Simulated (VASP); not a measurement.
Method: PBEsol GGA, VASP's PBE PAW potentials (set 64) (plane waves; VASP 6.6.1).

Input for VASP

**POSCAR**
```
Mo atom
12.0
  1.0000000000   0.0000000000   0.0000000000
  0.0000000000   1.0416666667   0.0000000000
  0.0000000000   0.0000000000   1.0833333333
Mo
1
Cartesian
  0.0000000000   0.0000000000   0.0000000000
```

INCAR:
```
! general
SYSTEM =Mo atom
PREC   =Normal
ENCUT  =520
LREAL  =.False.
LASPH  =.True.
ISYM   =0

! electronic loop
EDIFF  =1E-6
NELM   =200
ALGO   =All
LMAXMIX=4

! smearing
ISMEAR =0
SIGMA  =0.01

! functional
GGA    =PS

! spin
ISPIN  =2
MAGMOM =6
NUPDOWN=6

! output
LWAVE  =.False.
LCHARG =.False.
LORBIT =10
```

**KPOINTS**
```
Automatic mesh
0
Gamma
1 1 1
0 0 0
```

POTCAR, in this order: Mo_sv (PBE.64 set). Program: vasp_gam. Read from the step before: WAVECAR.

Output of the run:

File OSZICAR:
```
       N       E                     dE             d eps       ncg     rms           ort
SDA:   1    -0.467672290112E+01   -0.46767E+01    0.00000E+00    14   0.796E-02   0.000E+00
CGA:   2    -0.467921101009E+01   -0.24881E-02   -0.24856E-02    14   0.422E-02   0.274E-04
CGA:   3    -0.467968016049E+01   -0.46915E-03   -0.46698E-03    14   0.103E-02  -0.252E-04
CGA:   4    -0.467980040831E+01   -0.12025E-03   -0.12001E-03    14   0.528E-03  -0.357E-05
CGA:   5    -0.467987841312E+01   -0.78005E-04   -0.77966E-04    14   0.195E-03  -0.139E-05
CGA:   6    -0.467991087037E+01   -0.32457E-04   -0.32477E-04    14   0.923E-04   0.760E-06
CGA:   7    -0.467992543573E+01   -0.14565E-04   -0.14622E-04    14   0.380E-04   0.192E-05
CGA:   8    -0.467993312726E+01   -0.76915E-05   -0.76855E-05    14   0.157E-04   0.404E-06
CGA:   9    -0.467993616991E+01   -0.30427E-05   -0.30457E-05    14   0.555E-05  -0.343E-06
CGA:  10    -0.467993721161E+01   -0.10417E-05   -0.10428E-05    14   0.169E-05  -0.916E-07
CGA:  11    -0.467993752390E+01   -0.31229E-06   -0.31253E-06    14   0.472E-06   0.105E-06
   1 F= -.46799375E+01 E0= -.46799375E+01  d E =-.307879E-54  mag=     6.0000
```

### OUTCAR
```
------------------------ aborting loop because EDIFF is reached ----------------------------------------
  FORCE on cell =-STRESS in cart. coord.  units (eV):
  Direction    XX          YY          ZZ          XY          YZ          ZX
  --------------------------------------------------------------------------------------
  Total       -0.0089864     -0.0098840     -0.0086899     -0.0000000      0.0000000     -0.0000000
  in kB       -0.0073835     -0.0081210     -0.0071399     -0.0000000      0.0000000     -0.0000000
  external PRESSURE =      -0.0075481 kB  Pullay stress =       0.0000000 kB
  volume of cell :     1950.00
      direct lattice vectors                 reciprocal lattice vectors
    12.000000000  0.000000000  0.000000000     0.083333333  0.000000000  0.000000000
     0.000000000 12.500000000  0.000000000     0.000000000  0.080000000  0.000000000
     0.000000000  0.000000000 13.000000000     0.000000000  0.000000000  0.076923077
 POSITION                                       TOTAL-FORCE (eV/Angst)
 -----------------------------------------------------------------------------------
      0.00000      0.00000      0.00000         0.000000     -0.000000      0.000000
 -----------------------------------------------------------------------------------
    total drift:                                0.000000     -0.000000      0.000000
  FREE ENERGIE OF THE ION-ELECTRON SYSTEM (eV)
  ---------------------------------------------------
  free  energy   TOTEN  =        -4.6799375239 eV

  energy  without entropy=       -4.6799375239  energy(sigma->0) =       -4.67993752

 total charge

# of ion       s       p       d       tot
------------------------------------------
    1        2.272   5.940   4.016  12.229

 magnetization (x)

# of ion       s       p       d       tot
------------------------------------------
    1        0.278   0.011   4.016   4.306
```
(Selected blocks of OUTCAR.)

The atom is in its septet ground state, 4d⁵5s¹, with all six valence electrons spin-up.

The cell is a free atom in a box.
